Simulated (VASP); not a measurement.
Band gaps of AgCl (rock salt) from VASP (PAW), without and with spin-orbit coupling. Each level is at its own relaxed cell.

The cell of the LDA run:

Space group Fm-3m (No. 225); a = 5.349 Å, b = 5.349 Å, c = 5.349 Å, α = 90.00°, β = 90.00°, γ = 90.00°

| atom | site | symmetry | x | y | z |
|---|---|---|---|---|---|
| Ag | 4a | m-3m | 0.0000 | 0.0000 | 0.0000 |
| Cl | 4b | m-3m | 0.5000 | 0.5000 | 0.5000 |
(The calculation used a cell of 2 atoms; values per cell refer to that cell.)

```tsv
level	gap without SOC (eV)	gap with SOC (eV)	shift (eV)
LDA	0.65	?	?
PBE	0.92	0.88	-0.04
PBEsol	0.72	0.68	-0.04
```

**Question.** What belongs in the gaps?

**Answer.** 
- LDA, gap with SOC (eV): 0.62
- LDA, shift (eV): -0.03

Only levels that ran to the end are used. Left out are those held back, those with too coarse a band path, GW runs whose mesh misses a band edge, hybrids' fits of cells that aren't cubic and levels without matching references; a question may draw on a part of the rest.

The compound is AgCl in the rock salt structure.
